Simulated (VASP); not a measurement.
These are HSE06 screened hybrid, VASP's PBE PAW potentials (set 64) (plane waves; VASP) values and carry that method's errors.

VASP input:

INCAR:
```
SYSTEM = Cd atom
PREC = Normal
ENCUT = 520
EDIFF = 1E-6
NELM = 200
ALGO = All
LREAL = .FALSE.
LASPH = .TRUE.
ISMEAR = 0
SIGMA = 0.01
GGA = PE
HFSCREEN = 0.2
AEXX = 0.25
LHFCALC = .TRUE.
PRECFOCK = Fast
ISYM = 0
LMAXMIX = 4
ISPIN = 2
MAGMOM = 0
LORBIT = 10
LWAVE = .FALSE.
LCHARG = .FALSE.
NUPDOWN = 0
```

**KPOINTS**
```
Automatic
0
Gamma
1 1 1
```

POSCAR:
```
Cd atom
1
   12.0000000000     0.0000000000     0.0000000000
    0.0000000000    12.5000000000     0.0000000000
    0.0000000000     0.0000000000    13.0000000000
Cd
1
Direct
  0.0000000000   0.0000000000   0.0000000000
```

POTCAR, in this order: Cd (PBE.64 set). Program: vasp_gam. Read from the step before: WAVECAR.

Output of the run:

OSZICAR:
```
       N       E                     dE             d eps       ncg     rms           ort
SDA:   1    -0.299960879454E-01   -0.29996E-01    0.00000E+00    10   0.140E+00   0.000E+00
CGA:   2    -0.550116678837E-01   -0.25016E-01   -0.25040E-01    10   0.286E-01   0.334E-03
CGA:   3    -0.622012061933E-01   -0.71895E-02   -0.71849E-02    10   0.173E-02   0.817E-04
CGA:   4    -0.627297425758E-01   -0.52854E-03   -0.52884E-03    10   0.294E-03  -0.341E-05
CGA:   5    -0.628017365173E-01   -0.71994E-04   -0.72160E-04    10   0.644E-04  -0.518E-05
CGA:   6    -0.628187924121E-01   -0.17056E-04   -0.16992E-04    10   0.134E-04   0.120E-05
CGA:   7    -0.628232772999E-01   -0.44849E-05   -0.46117E-05    10   0.681E-05  -0.109E-05
CGA:   8    -0.628247052459E-01   -0.14279E-05   -0.14309E-05    10   0.158E-05   0.618E-06
CGA:   9    -0.628252182510E-01   -0.51301E-06   -0.51894E-06    10   0.526E-06  -0.867E-07
   1 F= -.62825218E-01 E0= -.62825218E-01  d E =-.280618E-24  mag=     0.0000
```

File OUTCAR:
```
------------------------ aborting loop because EDIFF is reached ----------------------------------------
  volume of cell :     1950.00
      direct lattice vectors                 reciprocal lattice vectors
    12.000000000  0.000000000  0.000000000     0.083333333  0.000000000  0.000000000
     0.000000000 12.500000000  0.000000000     0.000000000  0.080000000  0.000000000
     0.000000000  0.000000000 13.000000000     0.000000000  0.000000000  0.076923077
 POSITION                                       TOTAL-FORCE (eV/Angst)
 -----------------------------------------------------------------------------------
      0.00000      0.00000      0.00000         0.000001      0.000001      0.000005
 -----------------------------------------------------------------------------------
    total drift:                                0.000001      0.000001      0.000005
  FREE ENERGIE OF THE ION-ELECTRON SYSTEM (eV)
  ---------------------------------------------------
  free  energy   TOTEN  =        -0.0628252183 eV

  energy  without entropy=       -0.0628252183  energy(sigma->0) =       -0.06282522

  exchange ACFDT corr.  =         0.00000000  see jH, gK, PRB 81, 115126

 total charge

# of ion       s       p       d       tot
------------------------------------------
    1        0.783   0.000   9.555  10.338

 magnetization (x)

# of ion       s       p       d       tot
------------------------------------------
    1        0.000   0.000  -0.000   0.000
```
(Selected blocks of OUTCAR.)

The atom is in its closed-shell ground state, with the 4d and 5s levels full and no moment.

The cell is a free atom in a box.
